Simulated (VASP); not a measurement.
Ag (fcc): one (111) plane of a periodic stack of 9 atoms is slid along ⟨112⟩ by tilting the cell, in parts of the partial Burgers vector. All steps, the ends included, are rigid (no atoms relaxed), which overstates the barrier. Level of theory: PBE GGA, VASP's PBE PAW potentials (set 64) (plane waves; VASP). Run with PREC = Normal, LREAL = Auto, 400 eV cut-off, 14×14×2 Γ-centred mesh, first-order Methfessel-Paxton smearing of 0.10 eV, potentials Ag.

Question: Give the fault energy along the slip, the stable stacking-fault energy and the barrier.

Answer: The fault at full slip costs 11 mJ/m², and the rigid barrier is 121 mJ/m², at 0.50 of the slip.
```
slip   γ (mJ/m²)
-----  ---------
0.000          0
0.125         21
0.250         64
0.375        104
0.500        121
0.625        108
0.750         70
0.875         30
1.000         11
```

Runs of the series that failed, ran out of time, didn't relax or are held back are left out, and so is the opposite way of slip.

The cell is a supercell, built from Ag (fcc).
